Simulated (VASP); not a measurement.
# CaPt5 in VASP: further runs

The runs below take CaPt5 through single point, with PBE.

Everything below comes from runs of VASP 6.6.1. Logs are shortened: lines on timing, memory, paths and dates and some standing lists are left out, and cuts for length are marked.

**1. The cell of the first run**

The cell holds a disordered packing, 18 atoms: a = 7.323 Å, b = 7.199 Å, c = 7.099 Å, α = 89.74°, β = 89.29°, γ = 89.62°.

**2. Single point, PBE**

INCAR reads:

```
SYSTEM = CaPt5
PREC = Accurate
ENCUT = 400
EDIFF = 1E-6
ISMEAR = -1
SIGMA = 0.05
LREAL = .FALSE.
LASPH = .TRUE.
NELM = 120
ALGO = Normal
ISIF = 2
LWAVE = .FALSE.
LCHARG = .TRUE.
GGA = PE
LELF = .TRUE.
LVHAR = .TRUE.
NBANDS = 105
ISYM = 0
GGA_COMPAT = .FALSE.
```

KPOINTS reads:

```
Automatic mesh
0
Gamma
  1 1 1
  0.25 0.25 0.25
```

POSCAR reads:

```
CaPt5
1.0
    7.3227100000      0.0239460000      0.0444980000
    0.0239460000      7.1988030000      0.0161070000
    0.0444980000      0.0161070000      7.0987880000
Ca Pt
3 15
Direct
    0.4371867891      0.8458726574      0.4872726994
    0.1559844441      0.1125982497      0.7896056882
    0.6341137019      0.3020767664      0.4806221369
    0.5362228381      0.2912097537      0.9752877027
    0.0993630424      0.7276771993      0.2979976084
    0.8823218715      0.4523589371      0.7791051509
    0.0742872149      0.3561700367      0.4755814002
    0.7942734616      0.9613150910      0.2398563695
    0.2269517442      0.5217212732      0.8724000120
    0.7522339649      0.0454064554      0.8373302219
    0.4448795655      0.9072504307      0.0626306443
    0.2686515214      0.1704488482      0.2268697311
    0.3891682082      0.5226062102      0.1974187953
    0.7465070425      0.5837837368      0.2150013390
    0.9930561217      0.7873726895      0.9606629719
    0.9527597209      0.2928397996      0.1153652324
    0.5503919556      0.5988968486      0.7605316890
    0.8361945750      0.7924212673      0.5747742410
```

Potentials or basis: VASP PAW PBE potentials, release 64 (Ca_sv, Pt).

Started as:

```console
$ cat potpaw_PBE.64/Ca_sv/POTCAR potpaw_PBE.64/Pt/POTCAR > POTCAR
$ mpirun -np 1 vasp_std > vasp.out
```

OUTCAR:

```text
SYSTEM = CaPt5
   PREC = Accurate
   ENCUT = 400
   EDIFF = 1E-6
   ISMEAR = -1
   LREAL = .FALSE.
   LASPH = .TRUE.
   NELM = 120
   ISIF = 2
   GGA = PE
   ISYM = 0

 ion  position               nearest neighbor table
   1  0.437  0.846  0.487-  17 2.76   5 2.96  18 3.02  11 3.04  13 3.14  12 3.22   8 3.24
   2  0.156  0.113  0.790-  15 2.89   7 2.90  10 3.01  16 3.03   9 3.06   6 3.15  11 3.23  12 3.25

   3  0.634  0.302  0.481-  14 2.88  17 2.98   6 3.02  13 3.13   8 3.20   7 3.25  10 3.25
   4  0.536  0.291  0.975-  13 2.53  10 2.56  17 2.69  12 2.78   9 2.90  11 2.91   6 3.11  14 3.14
                            16 3.22
   5  0.099  0.728  0.298-  15 2.56  13 2.67  18 2.77   8 2.82  14 2.86   7 2.96   1 2.96  11 3.28
                            12 3.46   9 3.49
   6  0.882  0.452  0.779-  17 2.65   7 2.65   9 2.67  16 2.70  18 2.86  15 2.87   3 3.02   4 3.11
                            10 3.11   2 3.15  14 3.38
   7  0.074  0.356  0.476-  12 2.62   6 2.65  16 2.76   2 2.90   5 2.96  13 3.25   3 3.25   9 3.28
                            14 3.45
   8  0.794  0.961  0.240-  18 2.69  15 2.75  14 2.75  16 2.80   5 2.82  11 2.89  10 2.94   3 3.20
                             1 3.24
   9  0.227  0.522  0.872-  17 2.55  13 2.61  15 2.63   6 2.67   4 2.90   2 3.06  16 3.11   7 3.28
                             5 3.49
  10  0.752  0.045  0.837-   4 2.56  18 2.68  15 2.70  11 2.92   8 2.94   2 3.01  16 3.06   6 3.11
                             3 3.25
  11  0.445  0.907  0.063-  12 2.56   8 2.89   4 2.91  10 2.92  13 2.95   1 3.04  17 3.18   2 3.23
                             5 3.28  14 3.38
  12  0.269  0.170  0.227-  11 2.56  16 2.60   7 2.62  13 2.70   4 2.78   1 3.22   2 3.25   5 3.46
[... 7 lines left out ...]
  16  0.953  0.293  0.115-  12 2.60  14 2.67   6 2.70   7 2.76   8 2.80   2 3.03  10 3.06   9 3.11
                             4 3.22
  17  0.550  0.599  0.761-   9 2.55   6 2.65   4 2.69   1 2.76  18 2.83   3 2.98  11 3.18  13 3.35

  18  0.836  0.792  0.575-  10 2.68   8 2.69   5 2.77  17 2.83   6 2.86  15 2.98   1 3.02  14 3.05

IMPORTANT INFORMATION: All symmetrisations will be switched off!
NOSYMM: (Re-)initialisation of all symmetry stuff for point group C_1.

----------------------------------------------------------------------------------------

                                     Primitive cell

  volume of cell :     374.1906

  direct lattice vectors                    reciprocal lattice vectors
     7.322710000  0.023946000  0.044498000     0.136568139 -0.000452365 -0.000855036
     0.023946000  7.198803000  0.016107000    -0.000452365  0.138914187 -0.000312358
     0.044498000  0.016107000  7.098788000    -0.000855036 -0.000312358  0.140875186

  length of vectors
     7.322884352  7.198860846  7.098945737     0.136571565  0.138915274  0.140878127
[... 98 lines left out ...]
   TEBEG  =    0.0;   TEEND  =   0.0 temperature during run
   PSTRESS=    0.0 pullay stress
   NELECT =     180.0000    total number of electrons
   NUPDOWN=      -1.0000    fix difference up-down
   EMIN   =  10.00;   EMAX   =-10.00  energy-range for DOS
   EFERMI =   0.00;   METHOD = LEGACY
   ISMEAR =    -1;   SIGMA  =   0.05  broadening in eV -4-tet -1-fermi 0-gaus
   EFERMI_NEDOS =   21; number of points for ismear=-14 and -15
   IALGO  =     38    algorithm
   IMIX   =      4    mixing-type and parameters
     AMIX     =   0.40;   BMIX     =  1.00
     AMIX_MAG =   1.60;   BMIX_MAG =  1.00
  volume/ion in A,a.u.               =      20.79       140.29
  Fermi-wavevector in a.u.,A,eV,Ry     =   1.282728  2.424005 22.386918  1.645392
  Thomas-Fermi vector in A             =   2.415023
   LORBIT       =      0    0 simple, 1 ext, 2 COOP (PROOUT), +10 PAW based schemes
   GGA     = PE    functional components
   LHFCALC =     F    Hartree Fock is set to
   AEXX    =    0.0000 exact exchange contribution
   IVDW    =     0    specifies the selected vdW correction
   LEPSILON=     F    determine dielectric tensor
   LRPA    =     F    only Hartree local field effects (RPA)
 non-spin polarized calculation
  energy-cutoff  :      400.00
  volume of cell :      374.19
 maximum number of plane-waves:      6795
 NGX is ok and might be reduce to    48
   NGX = 23   NGY = 23   NGZ = 23

 number of electron     180.0000010 magnetization

 Free energy of the ion-electron system (eV)
  ---------------------------------------------------
  ext. energy  EPLUGINS =         0.00000000
  ---------------------------------------------------
  free energy    TOTEN  =       -97.84774878 eV

  energy without entropy =      -97.65313896  energy(sigma->0) =      -97.75044387

 E-fermi :   6.2875     XC(G=0): -11.1924

 val. band max:        6.2472330029   @ k =   0.2500   0.2500   0.2500
 cond. band min:       6.3342917809   @ k =   0.2500   0.2500   0.2500
 fundamental gap:      0.0870587780
 Fermi energy:         6.2874544461

 k-point     1 :       0.2500    0.2500    0.2500
  band No.  band energies     occupation
      1     -34.1361      2.00000
      2     -34.0498      2.00000
      3     -33.9683      2.00000
      4     -15.2720      2.00000
      5     -15.2041      2.00000
      6     -15.1297      2.00000
[... 94 lines left out ...]
    101       8.7273      0.00000
    102       8.8098      0.00000
 [bands above 102 left out]

------------------------ aborting loop because EDIFF is reached ----------------------------------------

  FORCE on cell =-STRESS in cart. coord.  units (eV):
  Direction    XX          YY          ZZ          XY          YZ          ZX
  --------------------------------------------------------------------------------------
  -------------------------------------------------------------------------------------
  Total      -16.5460797    -19.7440037    -14.8354478     -6.5866949      0.5575127     -1.4266513
  in kB      -70.8455857    -84.5381826    -63.5211490    -28.2023458      2.3871100     -6.1085131
  external PRESSURE =     -72.9683058 kB  Pullay stress =       0.0000000 kB

 VOLUME and BASIS-vectors are now :
 -----------------------------------------------------------------------------
  energy-cutoff  :      400.00
  volume of cell :      374.19
      direct lattice vectors                 reciprocal lattice vectors
     7.322710000  0.023946000  0.044498000     0.136568139 -0.000452365 -0.000855036
     0.023946000  7.198803000  0.016107000    -0.000452365  0.138914187 -0.000312358
     0.044498000  0.016107000  7.098788000    -0.000855036 -0.000312358  0.140875186

 POSITION                                       TOTAL-FORCE (eV/Angst)
 -----------------------------------------------------------------------------------
      3.24333      6.10759      3.49212         0.083510     -0.371847     -0.555814
      1.18006      0.82703      5.61400         0.048327      0.036927      0.126918
      4.67205      2.19752      3.44492         0.159822      0.058074     -0.087911
      3.97698      2.12491      6.95191         0.137312     -0.588815     -0.616907
      0.75829      5.24558      2.13156        -0.127914     -0.186380      0.421941
      6.50649      3.29012      5.57725         0.073924      0.258354      0.413782
[... 10 lines left out ...]
      4.07854      4.33677      5.43299         0.906925      0.630971      0.720860
      6.16776      5.73377      4.13017         0.153898     -0.734783      0.075670
 -----------------------------------------------------------------------------------
    total drift:                                0.000399      0.000390      0.000126

  FREE ENERGIE OF THE ION-ELECTRON SYSTEM (eV)
  ---------------------------------------------------
  free  energy   TOTEN  =       -97.8477487802 eV

  energy  without entropy=      -97.6531389564  energy(sigma->0) =      -97.75044387
```

OSZICAR:

```text
N       E                     dE             d eps       ncg     rms          rms(c)
DAV:   1     0.116419107375E+04    0.11642E+04   -0.76876E+04   210   0.134E+03
DAV:   2    -0.158827552694E+02   -0.11801E+04   -0.11283E+04   227   0.344E+02
DAV:   3    -0.100083232451E+03   -0.84200E+02   -0.79609E+02   316   0.712E+01
[... 12 lines left out ...]
DAV:  16    -0.978477734131E+02    0.53013E-04   -0.10333E-03   228   0.147E-01    0.786E-02
DAV:  17    -0.978477473849E+02    0.26028E-04   -0.36466E-04   236   0.853E-02    0.434E-02
DAV:  18    -0.978477430102E+02    0.43747E-05   -0.12128E-04   260   0.464E-02    0.221E-02
DAV:  19    -0.978477484365E+02   -0.54264E-05   -0.28608E-05   236   0.237E-02    0.121E-02
DAV:  20    -0.978477487802E+02   -0.34369E-06   -0.67888E-06   204   0.136E-02
   1 F= -.97847749E+02 E0= -.97750444E+02  d E =-.194610E+00
```

stdout:

```text
POSCAR found type information on POSCAR CaPt
 POSCAR found :  2 types and      18 ions
 scaLAPACK will be used
 -----------------------------------------------------------------------------
|                                                                             |
|                                                                             |
|     You have a (more or less) 'large supercell' and for larger cells it     |
|     might be more efficient to use real-space projection operators.         |
|     Therefore, try LREAL= Auto in the INCAR file.                           |
|     Mind: For very accurate calculation, you might also keep the            |
|     reciprocal projection scheme (i.e. LREAL=.FALSE.).                      |
|                                                                             |
 -----------------------------------------------------------------------------

 LDA part: xc-table for (Slater+PW92), standard interpolation
 POSCAR, INCAR and KPOINTS ok, starting setup
 FFT: planning ... GRIDC
 FFT: planning ... GRID_SOFT
 FFT: planning ... GRID
 WAVECAR not read
 entering main loop
```

Wall time 1.9 min (1 thread of Intel Xeon 8481C, shared host); peak memory 0.32 GiB.

What came out:

```yaml
Free_energy: -97.8477 eV
Pressure: -7.3 GPa
Largest_force: 1.616 eV/Å
```

Forces on the atoms (eV/Å):
```
Ca   0.084 -0.372 -0.556
Ca   0.048  0.037  0.127
Ca   0.160  0.058 -0.088
Pt   0.137 -0.589 -0.617
Pt  -0.128 -0.186  0.422
Pt   0.074  0.258  0.414
Pt  -0.124  0.968 -0.584
Pt   0.050 -0.011 -0.578
Pt  -0.532 -0.367 -0.419
Pt   0.162 -0.411  0.278
Pt   0.659 -0.974  0.130
Pt   0.433  0.207  0.025
Pt  -0.537  1.165  0.983
Pt  -0.270  0.664 -0.008
Pt  -0.250 -0.238 -1.009
Pt  -1.028 -0.103  0.683
Pt   0.907  0.631  0.721
Pt   0.154 -0.735  0.076
```

Caveat: the k points lie up to 0.89 Å⁻¹ apart, too coarse for converged energies, forces and pressures; the atoms stand as in a frame of molecular dynamics; spin-orbit coupling is left out, which moves the levels of the heavy elements.

**3. Single point, PBE**

INCAR reads:

```
  PREC = Accurate
  ENCUT = 400
  EDIFF = 1E-6
  ISMEAR = -1
  SIGMA = 0.1465
  LREAL = F
  LASPH = T
  NELM = 120
  ALGO = Normal
  ISIF = 2
  LWAVE = F
  LCHARG = T
  GGA = PE
  LELF = T
  LVHAR = T
  ISYM = 0
  NBANDS = 105
  GGA_COMPAT = F
```

KPOINTS is that of step 2.

POSCAR reads:

```
CaPt5
1.0
    7.3227100000      0.0239460000      0.0444980000
    0.0239460000      7.1988030000      0.0161070000
    0.0444980000      0.0161070000      7.0987880000
Ca Pt
3 15
Direct
    0.4760846097      0.8154890514      0.4821287951
    0.1505096240      0.1351655948      0.7392690852
    0.6279809267      0.2876165926      0.4467733737
    0.5503511137      0.2613208783     -0.0027460489
    0.0980855516      0.7838677698      0.3304519914
    0.8617165075      0.4320942014      0.7504379054
    0.0577342471      0.3822971894      0.4634222463
    0.7469281767      0.9374071017      0.2290309802
    0.2209501527      0.5210251391      0.8905937194
    0.7512801459      1.0275535259      0.8385447955
    0.4756482571      0.9005045820      0.0289961014
    0.3122576550      0.1667854444      0.2101645726
    0.3626160576      0.5313123436      0.2256722504
    0.7449272551      0.5765832732      0.1867247198
    0.0111111673      0.7759786956      0.9795846680
    0.9864415346      0.3034977333      0.1233797779
    0.5353967341      0.6001050583      0.7818523421
    0.8203991487      0.7758753843      0.5606058180
```

Potentials or basis: VASP PAW PBE potentials, release 64 (Ca_sv, Pt).

Started as:

```console
$ cat potpaw_PBE.64/Ca_sv/POTCAR potpaw_PBE.64/Pt/POTCAR > POTCAR
$ mpirun -np 1 vasp_std > vasp.out
```

Run time: 76 s. Hardware: 1 thread of Intel Xeon (Emerald Rapids), shared host; peak memory 0.32 GiB.

The run converged. Its results:

| Item | Value |
| --- | --- |
| Free energy | -96.3357 eV |
| Pressure | -2.8 GPa |
| Largest force | 4.032 eV/Å |

Forces on the atoms (eV/Å):
```
Ca  -1.759  0.367 -0.587
Ca   0.210 -0.936  0.578
Ca   0.314  0.172  0.433
Pt   1.644  2.592 -1.466
Pt   0.416 -0.005 -0.429
Pt  -0.487  0.331  1.777
Pt   1.524  1.036 -0.907
Pt   2.763  1.598  0.282
Pt  -0.650 -1.064 -0.761
Pt   2.055 -0.762 -1.246
Pt  -2.708 -2.302 -0.570
Pt  -3.036 -0.985  2.464
Pt  -0.109  0.146 -0.037
Pt  -0.786 -0.215 -0.321
Pt  -1.137  0.981 -0.870
Pt  -0.916 -0.147 -0.758
Pt   1.499 -0.028  1.238
Pt   1.161 -0.780  1.179
```

Stress tensor (GPa, compression positive):
```
-0.57 -1.09 -1.07
-1.09 -5.42 -0.46
-1.07 -0.46 -2.41
```

Levels at points of the mesh, in eV from the Fermi level:
| k point | band 86 | band 87 | band 88 | band 89 | band 90 | band 91 | band 92 | band 93 | band 94 | band 95 |
| --- | --- | --- | --- | --- | --- | --- | --- | --- | --- | --- |
| (0.25, 0.25, 0.25) | -0.40 | -0.31 | -0.24 | -0.15 | -0.07 | 0.04 | 0.06 | 0.19 | 0.49 | 0.70 |

Caveat: the k points lie up to 0.89 Å⁻¹ apart, too coarse for converged energies, forces and pressures; the atoms stand as in a frame of molecular dynamics; spin-orbit coupling is left out, which moves the levels of the heavy elements.

**4. Single point, PBE**

INCAR reads:

```
SYSTEM = CaPt5
PREC = Accurate
ENCUT = 400
EDIFF = 1E-6
ISMEAR = -1
SIGMA = 0.0819
LREAL = .False.
LASPH = .True.
NELM = 120
ALGO = Normal
ISIF = 2
LWAVE = .False.
LCHARG = .False.
GGA = PE
ISYM = 0
NBANDS = 105
GGA_COMPAT = .False.
```

KPOINTS is that of step 3.

POSCAR reads:

```
CaPt5
1.0
    7.3227100000      0.0239460000      0.0444980000
    0.0239460000      7.1988030000      0.0161070000
    0.0444980000      0.0161070000      7.0987880000
Ca Pt
3 15
Direct
    0.4293457178      0.8418858451      0.4369863868
    0.1499267558      0.0946018322      0.8075309204
    0.6006134866      0.3142306242      0.4593251113
    0.5453284930      0.2811064720      0.9778015896
    0.0998938209      0.7357279610      0.2956037783
    0.8740429213      0.4507370992      0.7776486374
    0.0802620729      0.3444486332      0.4757056365
    0.7803325920      0.9584413704      0.2387497901
    0.2273398937      0.5163889662      0.8641385476
    0.7632724281      0.0452839392      0.8395431044
    0.4412144416      0.9216416725      0.0571703166
    0.2690441764      0.1763019456      0.2144094706
    0.3838936335      0.5269194216      0.2045179276
    0.7446118872      0.5694432478      0.2139916332
    0.9957835435      0.7821971251      0.9595801107
    0.9664859387      0.2902613344      0.1197841194
    0.5499960169      0.5758999206      0.7690270870
    0.8368815772      0.8014513326      0.5728426412
```

Started as:

```console
$ cat potpaw_PBE.64/Ca_sv/POTCAR potpaw_PBE.64/Pt/POTCAR > POTCAR
$ mpirun -np 1 vasp_std > vasp.out
```

Run time: 2.9 min. Hardware: 1 thread of Intel Xeon 8481C, shared host; peak memory 0.32 GiB.

Results (log left out):

```yaml
Free_energy: -96.9129 eV
Pressure: -4.5 GPa
Largest_force: 2.369 eV/Å
```

Forces in eV/Å, atoms in the order of the input:
```
Ca   0.750 -0.213  1.367
Ca   0.515  0.474 -0.765
Ca   0.436 -0.494  0.744
Pt  -0.172  0.087  0.249
Pt  -1.055 -0.299  0.642
Pt   0.949 -0.323  0.172
Pt  -0.151  1.101  0.135
Pt   0.558 -0.016 -0.716
Pt  -1.122 -0.429 -0.235
Pt   0.048 -0.414  0.056
Pt   1.002 -1.839 -0.735
Pt   0.995  0.053  0.687
Pt  -0.474  0.443 -0.535
Pt   0.067  1.178 -0.281
Pt  -0.551 -0.638 -0.937
Pt  -2.325  0.437  0.123
Pt   0.558  1.932 -0.226
Pt  -0.028 -1.038  0.256
```

Stress tensor (GPa, compression positive):
```
-2.99 -2.69  0.20
-2.69 -5.95 -0.10
 0.20 -0.10 -4.51
```

Levels at points of the mesh, in eV from the Fermi level:
```tsv
k point	band 88	band 89	band 90	band 91	band 92	band 93
(0.25, 0.25, 0.25)	-0.22	-0.13	-0.03	0.03	0.11	0.22
```

Caveat: the k points lie up to 0.89 Å⁻¹ apart, too coarse for converged energies, forces and pressures; the atoms stand as in a frame of molecular dynamics; spin-orbit coupling is left out, which moves the levels of the heavy elements.

**5. The runs side by side**

| cell | smearing | pressure (GPa) | largest force (eV/Å) |
| --- | --- | --- | --- |
| as given, atomic positions A | fermi-dirac 0.05 eV | -7.3 | 1.62 |
| as given, atomic positions B | fermi-dirac 0.1465 eV | -2.8 | 4.03 |
| as given, atomic positions C | fermi-dirac 0.0819 eV | -4.5 | 2.37 |

Alike in all rows: task single point; level PBE; potentials or basis VASP PAW PBE potentials, release 64 (Ca_sv, Pt); no spin polarisation; k mesh 1 × 1 × 1, shifted; cutoff (eV) 400.

Caveats: all runs use coarse meshes; the atoms stand as in a frame of molecular dynamics; spin-orbit coupling is left out, which moves the levels of the heavy elements.

Absolute energies hang on the potentials; compare differences alone.
